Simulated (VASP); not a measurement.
# NbInSn (NbInSn in the AlB2 type) (P-6m2) in VASP: a series of runs

The runs below take NbInSn (NbInSn in the AlB2 type) through single point, relaxation of cell and atoms, with PBE.

Program: VASP 6.6.1. These are calculated values, not measurements. Logs are shortened: lines on timing, memory, paths and dates and some standing lists are left out, and cuts for length are marked.

### Step 1. The cell of the first run

It takes space group P-6m2 (No. 187, hexagonal). The conventional cell has a = 5.080 Å, b = 5.080 Å, c = 2.887 Å, α = 90.00°, β = 90.00°, γ = 120.00°. Nb (site symmetry -6m2) has 2 Nb at 2.89 Å and 6 In at 3.27 Å and 6 Sn at 3.27 Å within 3.8 Å. Within 3.8 Å of Sn (site symmetry -6m2) lie 2 Sn at 2.89 Å and 3 In at 2.93 Å and 6 Nb at 3.27 Å. Within 3.8 Å of In (site symmetry -6m2) lie 2 In at 2.89 Å and 3 Sn at 2.93 Å and 6 Nb at 3.27 Å.

### Step 2. Single point, PBE

INCAR reads:

```
PREC = Accurate
ENCUT = 520
EDIFF = 1E-6
ISMEAR = 1
SIGMA = 0.2
LREAL = False
LASPH = True
NELM = 100
ALGO = Normal
ISIF = 2
LWAVE = False
LCHARG = True
GGA = PE
LELF = True
LVHAR = True
NBANDS = 27
```

KPOINTS reads:

```
Automatic mesh
0
Gamma
  6 6 10
```

POSCAR reads:

```
NbInSn
1.0
    5.0801459990     -0.0000034301      0.0000000000
   -2.5400700289      4.3995372051      0.0000000000
    0.0000000000      0.0000000000      2.8872658822
Nb Sn In
1 1 1
Direct
    0.0000000000      0.0000000000      0.0000000000
    0.3333333333      0.6666666667      0.5000000000
    0.6666666667      0.3333333333      0.5000000000
```

Potentials or basis: VASP PAW PBE potentials, release 64 (Nb_sv, Sn_d, In_d).

Started as:

```console
$ cat potpaw_PBE.64/Nb_sv/POTCAR potpaw_PBE.64/Sn_d/POTCAR potpaw_PBE.64/In_d/POTCAR > POTCAR
$ mpirun -np 1 vasp_std > vasp.out
```

OUTCAR:

```text
PREC = Accurate
   ENCUT = 520
   EDIFF = 1E-6
   ISMEAR = 1
   LREAL = False
   LASPH = True
   NELM = 100
   ISIF = 2
   GGA = PE

 ion  position               nearest neighbor table
   1  0.000  0.000  0.000-   2 3.27   3 3.27   2 3.27   3 3.27   2 3.27   2 3.27   3 3.27   3 3.27
                             3 3.27   3 3.27   2 3.27   2 3.27
   2  0.333  0.667  0.500-   3 2.93   3 2.93   3 2.93   1 3.27   1 3.27   1 3.27   1 3.27   1 3.27
                             1 3.27
   3  0.667  0.333  0.500-   2 2.93   2 2.93   2 2.93   1 3.27   1 3.27   1 3.27   1 3.27   1 3.27
                             1 3.27

  LATTYP: Found a hexagonal cell.
 ALAT       =     5.0801459990
 C/A-ratio  =     0.5683430915

  Lattice vectors:

 A1 = (   5.0801459990,  -0.0000034301,   0.0000000000)
 A2 = (  -2.5400700289,   4.3995372051,   0.0000000000)
 A3 = (   0.0000000000,   0.0000000000,   2.8872658822)

Analysis of symmetry for initial positions (statically):
=====================================================================
 Subroutine PRICEL returns:
 Original cell was already a primitive cell.

 Routine SETGRP: Setting up the symmetry group for a
 hexagonal supercell.

 Subroutine GETGRP returns: Found 12 space group operations
 (whereof 12 operations were pure point group operations)
 out of a pool of 24 trial point group operations.

The static configuration has the point symmetry D_3h.

Analysis of symmetry for dynamics (positions and initial velocities):
=====================================================================
 Subroutine PRICEL returns:
 Original cell was already a primitive cell.

 Routine SETGRP: Setting up the symmetry group for a
 hexagonal supercell.

 Subroutine GETGRP returns: Found 12 space group operations
 (whereof 12 operations were pure point group operations)
 out of a pool of 24 trial point group operations.

The dynamic configuration has the point symmetry D_3h.

 Subroutine INISYM returns: Found 12 space group operations
 (whereof 12 operations are pure point group operations),
 and found     1 'primitive' translations

----------------------------------------------------------------------------------------

                                     Primitive cell

  volume of cell :      64.5312

  direct lattice vectors                    reciprocal lattice vectors
     5.080145999 -0.000003430  0.000000000     0.196844813  0.113648229  0.000000000
    -2.540070029  4.399537205  0.000000000     0.000000153  0.227296723  0.000000000
     0.000000000  0.000000000  2.887265882     0.000000000  0.000000000  0.346348428

  length of vectors
     5.080145999  5.080145999  2.887265882     0.227296723  0.227296723  0.346348428

  position of ions in fractional coordinates (direct lattice)
     0.000000000  0.000000000  0.000000000
     0.333333333  0.666666667  0.500000000
     0.666666667  0.333333333  0.500000000

  ion indices of the primitive-cell ions
   primitive index   ion index
                 1           1
                 2           2
                 3           3

----------------------------------------------------------------------------------------

 KPOINTS: Automatic mesh

Automatic generation of k-mesh.
 Grid dimensions read from file:
 generate k-points for:    6    6   10

 Generating k-lattice:

  Cartesian coordinates                     Fractional coordinates (reciprocal lattice)
     0.032807469  0.018941371  0.000000000     0.166666667  0.000000000  0.000000000
     0.000000026  0.037882787  0.000000000     0.000000000  0.166666667  0.000000000
     0.000000000  0.000000000  0.034634843     0.000000000  0.000000000  0.100000000

  Length of vectors
     0.037882787  0.037882787  0.034634843

  Shift w.r.t. Gamma in fractional coordinates (k-lattice)
     0.000000000  0.000000000  0.000000000

 Subroutine IBZKPT returns following result:
 ===========================================

 Found     42 irreducible k-points:

 Following reciprocal coordinates:
            Coordinates               Weight
  0.000000  0.000000  0.000000      1.000000
  0.166667  0.000000  0.000000      6.000000
  0.333333  0.000000  0.000000      6.000000
  0.500000  0.000000  0.000000      3.000000
  0.166667  0.166667  0.000000      6.000000
  0.333333  0.166667  0.000000     12.000000
[... 16 lines left out ...]
  0.166667  0.000000  0.300000     12.000000
  0.333333  0.000000  0.300000     12.000000
 [... further k-points ...]
   k-points           NKPTS =     42   k-points in BZ     NKDIM =     42   number of bands    NBANDS=     27
   number of dos      NEDOS =    301   number of ions     NIONS =      3
   total plane-waves  NPLWV =  38400
   dimension x,y,z NGX =    40 NGY =   40 NGZ =   24
   dimension x,y,z NGXF=    80 NGYF=   80 NGZF=   48
   ions per type =               1   1   1
   NGX,Y,Z   is equivalent  to a cutoff of  13.09, 13.09, 13.82 a.u.
   NGXF,Y,Z  is equivalent  to a cutoff of  26.18, 26.18, 27.64 a.u.
[... 54 lines left out ...]
  ---------------------------------------------------
  free energy    TOTEN  =       -15.76938464 eV

  energy without entropy =      -15.76145513  energy(sigma->0) =      -15.76674147

 E-fermi :  10.2658     XC(G=0): -11.4446

 val. band max:       10.2471776325   @ k =   0.3333   0.0000   0.4000
 cond. band min:      10.2716816439   @ k =   0.1667   0.1667   0.0000
 fundamental gap:      0.0245040114
 Fermi energy:        10.2657777041

 k-point     1 :       0.0000    0.0000    0.0000
  band No.  band energies     occupation
      1     -45.0431      2.00000
      2     -21.1290      2.00000
      3     -21.1290      2.00000
      4     -20.5944      2.00000
      5     -11.7247      2.00000
      6     -11.3718      2.00000
[... 19 lines left out ...]
     26      14.0078     -0.00000
     27      17.3075      0.00000

 k-point     2 :       0.1667    0.0000    0.0000
  band No.  band energies     occupation
      1     -45.0431      2.00000
      2     -21.1298      2.00000
      3     -21.1290      2.00000
      4     -20.5945      2.00000
      5     -11.7242      2.00000
      6     -11.3737      2.00000
[... 19 lines left out ...]
     26      15.2755      0.00000
     27      17.6730      0.00000

 k-point     3 :       0.3333    0.0000    0.0000
  band No.  band energies     occupation
      1     -45.0430      2.00000
      2     -21.1314      2.00000
      3     -21.1292      2.00000
      4     -20.5945      2.00000
      5     -11.7233      2.00000
      6     -11.3775      2.00000
[... 19 lines left out ...]
     26      17.5863      0.00000
     27      18.5052      0.00000

 k-point     4 :       0.5000    0.0000    0.0000
  band No.  band energies     occupation
      1     -45.0430      2.00000
      2     -21.1323      2.00000
      3     -21.1293      2.00000
      4     -20.5945      2.00000
      5     -11.7229      2.00000
      6     -11.3795      2.00000
[... 19 lines left out ...]
     26      16.4422      0.00000
     27      17.8517      0.00000

 k-point     5 :       0.1667    0.1667    0.0000
  band No.  band energies     occupation
      1     -45.0430      2.00000
      2     -21.1308      2.00000
      3     -21.1293      2.00000
      4     -20.5945      2.00000
      5     -11.7236      2.00000
      6     -11.3762      2.00000
[... 19 lines left out ...]
     26      17.0052      0.00000
     27      18.2890      0.00000

 k-point     6 :       0.3333    0.1667    0.0000
  band No.  band energies     occupation
      1     -45.0430      2.00000
      2     -21.1318      2.00000
      3     -21.1298      2.00000
      4     -20.5945      2.00000
      5     -11.7229      2.00000
      6     -11.3787      2.00000
[... 444 lines left out ...]
      1     -45.0118      2.00000
      2     -21.0976      2.00000
      3     -21.0976      2.00000
      4     -20.8851      2.00000
      5     -11.5336      2.00000
      6     -11.3686      2.00000
[... 19 lines left out ...]
     26      14.8412      0.00000
     27      16.1057      0.00000

 k-point    22 :       0.0000    0.0000    0.3000
  band No.  band energies     occupation
      1     -44.9837      2.00000
      2     -21.1367      2.00000
      3     -21.0658      2.00000
      4     -21.0658      2.00000
      5     -11.4223      2.00000
      6     -11.4223      2.00000
[... 19 lines left out ...]
     26      14.2747      0.00000
     27      14.8726      0.00000

 k-point    23 :       0.1667    0.0000    0.3000
  band No.  band energies     occupation
      1     -44.9836      2.00000
      2     -21.1366      2.00000
      3     -21.0664      2.00000
      4     -21.0660      2.00000
      5     -11.4225      2.00000
      6     -11.4222      2.00000
[... 19 lines left out ...]
     26      14.7085      0.00000
     27      15.6298      0.00000

 k-point    24 :       0.3333    0.0000    0.3000
  band No.  band energies     occupation
      1     -44.9836      2.00000
      2     -21.1363      2.00000
      3     -21.0675      2.00000
      4     -21.0663      2.00000
      5     -11.4230      2.00000
      6     -11.4219      2.00000
[... 19 lines left out ...]
     26      15.5867      0.00000
     27      15.8656      0.00000

 [... further k-points ...]
[... 5 lines left out ...]
  --------------------------------------------------------------------------------------
  -------------------------------------------------------------------------------------
  Total       -0.0308395     -0.0308395     -0.0366004     -0.0000000      0.0000000      0.0000000
  in kB       -0.7656805     -0.7656805     -0.9087133     -0.0000000      0.0000000      0.0000000
  external PRESSURE =      -0.8133581 kB  Pullay stress =       0.0000000 kB

 VOLUME and BASIS-vectors are now :
 -----------------------------------------------------------------------------
  energy-cutoff  :      520.00
  volume of cell :       64.53
      direct lattice vectors                 reciprocal lattice vectors
     5.080145999 -0.000003430  0.000000000     0.196844813  0.113648229  0.000000000
    -2.540070029  4.399537205  0.000000000     0.000000153  0.227296723  0.000000000
     0.000000000  0.000000000  2.887265882     0.000000000  0.000000000  0.346348428

 POSITION                                       TOTAL-FORCE (eV/Angst)
 -----------------------------------------------------------------------------------
      0.00000      0.00000      0.00000        -0.000000      0.000000      0.000000
      0.00000      2.93302      1.44363         0.000000     -0.000000      0.000000
      2.54007      1.46651      1.44363         0.000000      0.000000      0.000000
 -----------------------------------------------------------------------------------
    total drift:                               -0.000000      0.000000      0.000000

  FREE ENERGIE OF THE ION-ELECTRON SYSTEM (eV)
  ---------------------------------------------------
  free  energy   TOTEN  =       -15.7693846445 eV

  energy  without entropy=      -15.7614551316  energy(sigma->0) =      -15.76674147
```

Wall time 28 s (1 thread of Intel Xeon 6975P-C (Granite Rapids), shared host); peak memory 0.23 GiB.

Results:

| Item | Value |
| --- | --- |
| Free energy | -15.7694 eV |
| Pressure | -0.1 GPa |
| Band gap on the k mesh | zero (band 20 reaches 10.68 eV, above the bottom of band 21 at 8.82 eV) |

Levels at points of the mesh, in eV from the Fermi level:
| k point | band 16 | band 17 | band 18 | band 19 | band 20 | band 21 | band 22 | band 23 | band 24 | band 25 |
| --- | --- | --- | --- | --- | --- | --- | --- | --- | --- | --- |
| (0.00, 0.00, 0.00) | -4.17 | -3.96 | -3.96 | -2.38 | 0.07 | 0.07 | 2.22 | 2.22 | 3.12 | 3.12 |
| (0.50, 0.00, 0.00) | -8.02 | -3.83 | -3.47 | -1.60 | -0.94 | 1.67 | 2.00 | 2.22 | 3.91 | 6.11 |
| (0.00, 0.00, 0.50) | -5.44 | -2.14 | -2.14 | -0.07 | -0.07 | 0.01 | 0.54 | 0.54 | 1.04 | 3.90 |
| (0.50, 0.00, 0.50) | -4.06 | -3.79 | -3.16 | -2.76 | 0.42 | 0.47 | 0.62 | 1.91 | 2.87 | 2.93 |

Caveat: spin-orbit coupling is left out, which moves the levels of the heavy elements.

### Step 3. Relaxation of cell and atoms, PBE

INCAR reads:

```
SYSTEM = NbInSn
ALGO = Normal
EDIFF = 1E-6
EDIFFG = -0.001
ENCUT = 600
GGA = PE
IBRION = 2
ISIF = 3
ISMEAR = 1
LASPH = .TRUE.
LCHARG = .FALSE.
LREAL = .FALSE.
LWAVE = .FALSE.
NELM = 100
NSW = 80
PREC = Accurate
SIGMA = 0.2
```

KPOINTS reads:

```
k-points
0
G
  6 6 10
  0 0 0
```

POSCAR reads:

```
NbInSn
1.0
    5.0833500161     -0.0000034323      0.0000000000
   -2.5416720356      4.4023119664      0.0000000000
    0.0000000000      0.0000000000      2.8853791853
Nb Sn In
1 1 1
Direct
    0.0000000000      0.0000000000      0.0000000000
    0.3333333333      0.6666666667      0.5000000000
    0.6666666667      0.3333333333      0.5000000000
```

Potentials or basis: VASP PAW PBE potentials, release 64 (Nb_sv, Sn_d, In_d).

Started as:

```console
$ cat potpaw_PBE.64/Nb_sv/POTCAR potpaw_PBE.64/Sn_d/POTCAR potpaw_PBE.64/In_d/POTCAR > POTCAR
$ mpirun -np 1 vasp_std > vasp.out
```

It took 2.4 min on 1 thread of Intel Xeon 6975P-C (Granite Rapids), shared host; peak memory 0.26 GiB.

It converged, with:

| Property | Result |
| --- | --- |
| Free energy | -15.7692 eV |
| Relaxed volume | 21.50 Å³/atom |
| Relaxed cell | a = 5.080 Å, b = 5.080 Å, c = 2.887 Å, α = 90.00°, β = 90.00°, γ = 120.00° |
| Space group after relaxing (to 0.05 Å) | P-6m2 (No. 187) |
| Energy gained by relaxing | 0.0 meV/atom |
| Ionic steps | 11 |
| Pressure after relaxing | 0.0 GPa |
| Band gap on the k mesh | zero (band 20 reaches 10.69 eV, above the bottom of band 21 at 8.82 eV) |

Final structure:
```
CELL_PARAMETERS angstrom
5.07955 0.00000 0.00000
-2.53977 4.39902 0.00000
0.00000 0.00000 2.88684
ATOMIC_POSITIONS crystal
Nb 0.00000 0.00000 0.00000
Sn 0.33333 0.66667 0.50000
In 0.66667 0.33333 0.50000
```

Levels at points of the mesh, in eV from the Fermi level:
| k point | band 16 | band 17 | band 18 | band 19 | band 20 | band 21 | band 22 | band 23 | band 24 |
| --- | --- | --- | --- | --- | --- | --- | --- | --- | --- |
| (0.00, 0.00, 0.00) | -4.17 | -3.96 | -3.96 | -2.38 | 0.07 | 0.07 | 2.22 | 2.22 | 3.12 |
| (0.50, 0.00, 0.00) | -8.02 | -3.83 | -3.47 | -1.60 | -0.94 | 1.67 | 2.00 | 2.22 | 3.91 |
| (0.00, 0.00, 0.50) | -5.44 | -2.14 | -2.14 | -0.07 | -0.07 | 0.01 | 0.54 | 0.54 | 1.04 |
| (0.50, 0.00, 0.50) | -4.07 | -3.79 | -3.16 | -2.76 | 0.42 | 0.47 | 0.62 | 1.91 | 2.87 |

Caveat: spin-orbit coupling is left out, which moves the levels of the heavy elements.

### Step 4. Relaxation of cell and atoms, PBE

This run uses another cell than the first one, of 21.58 Å³/atom, 1.003 times its volume.

INCAR reads:

```
SYSTEM = NbInSn
ALGO = Fast
EDIFF = 1E-6
EDIFFG = -0.005
ENCUT = 600
GGA = PE
IBRION = 2
ISIF = 3
ISMEAR = 0
LASPH = .True.
LCHARG = .False.
LREAL = .False.
LWAVE = .False.
NELM = 80
NSW = 100
PREC = Accurate
SIGMA = 0.1
```

KPOINTS reads:

```
k-points
0
Gamma
  9 9 10
  0 0 0
```

POSCAR reads:

```
NbInSn
1.0
    5.0280325350     -0.0000033949      0.0000000000
   -2.5140133274      4.3544056038      0.0000000000
    0.0000000000      0.0000000000      2.9568440588
Nb Sn In
1 1 1
Direct
    0.0000000000      0.0000000000      0.0000000000
    0.3333333333      0.6666666667      0.5000000000
    0.6666666667      0.3333333333      0.5000000000
```

Started as:

```console
$ cat potpaw_PBE.64/Nb_sv/POTCAR potpaw_PBE.64/Sn_d/POTCAR potpaw_PBE.64/In_d/POTCAR > POTCAR
$ mpirun -np 1 vasp_std > vasp.out
```

Run time: 11 min. Hardware: 1 thread of Intel Xeon 6975P-C (Granite Rapids), shared host; peak memory 0.32 GiB.

Results (log left out):

| Item | Value |
| --- | --- |
| Free energy | -15.7765 eV |
| Relaxed volume | 21.52 Å³/atom |
| Relaxed cell | a = 5.082 Å, b = 5.082 Å, c = 2.885 Å, α = 90.00°, β = 90.00°, γ = 120.00° |
| Space group after relaxing (to 0.05 Å) | P-6m2 (No. 187) |
| Energy gained by relaxing | 10.5 meV/atom |
| Ionic steps | 9 |
| Pressure after relaxing | 0.0 GPa |
| Band gap on the k mesh | zero (band 20 reaches 10.70 eV, above the bottom of band 21 at 8.81 eV) |

Step by step:
```
step  energy change (eV)  largest force (eV/Å)  pressure (GPa)  volume (Å³)
   1              0.0000                0.0000           -0.69        64.74
   2             -0.0273                0.0000            1.26        63.83
   3             -0.0301                0.0000            0.73        64.04
   4             -0.0309                0.0000           -0.36        64.85
   5             -0.0314                0.0000           -0.01        64.54
   6             -0.0314                0.0000           -0.04        64.55
   7             -0.0314                0.0000            0.09        64.51
   8             -0.0314                0.0000            0.04        64.54
   9             -0.0314                0.0000            0.00        64.55
```

Final structure:
```yaml
crystal:
  lattice:
    - [5.08249, 0.00000, 0.00000]
    - [-2.54124, 4.40156, 0.00000]
    - [0.00000, 0.00000, 2.88523]
  atoms:
    - { symbol: Nb, position: [0.00000, 0.00000, 0.00000] }
    - { symbol: Sn, position: [0.33333, 0.66667, 0.50000] }
    - { symbol: In, position: [0.66667, 0.33333, 0.50000] }
```

Levels at points of the mesh, in eV from the Fermi level:
| k point | band 17 | band 18 | band 19 | band 20 | band 21 | band 22 | band 23 | band 24 |
| --- | --- | --- | --- | --- | --- | --- | --- | --- |
| (0.00, 0.00, 0.00) | -3.96 | -3.96 | -2.39 | 0.07 | 0.07 | 2.22 | 2.22 | 3.10 |
| (0.00, 0.00, 0.50) | -2.15 | -2.15 | -0.08 | -0.08 | 0.00 | 0.55 | 0.55 | 1.04 |

Caveat: spin-orbit coupling is left out, which moves the levels of the heavy elements.

### Step 5. Summary

| task | cell | k mesh | cutoff (eV) | smearing | gap on the mesh (eV) | pressure (GPa) | relaxed volume (Å³/atom) |
| --- | --- | --- | --- | --- | --- | --- | --- |
| single point | a = 5.080, b = 5.080, c = 2.887 Å, angles 90.0, 90.0, 120.0°, 3 atoms | 6 × 6 × 10 | 520 | methfessel-paxton 0.2 eV | none | -0.1 | - |
| relaxation of cell and atoms | relaxed from a = 5.083, b = 5.083, c = 2.885 Å, angles 90.0, 90.0, 120.0°, 3 atoms | 6 × 6 × 10 | 600 | methfessel-paxton 0.2 eV | none | 0.0 | 21.50 |
| relaxation of cell and atoms | relaxed from a = 5.028, b = 5.028, c = 2.957 Å, angles 90.0, 90.0, 120.0°, 3 atoms | 9 × 9 × 10 | 600 | gaussian 0.1 eV | none | 0.0 | 21.52 |

Alike in all rows: level PBE; potentials or basis VASP PAW PBE potentials, release 64 (Nb_sv, Sn_d, In_d); no spin polarisation.

Caveats: spin-orbit coupling is left out, which moves the levels of the heavy elements.

Total energies depend on the potentials used, so only differences within one code and one set of settings carry meaning.
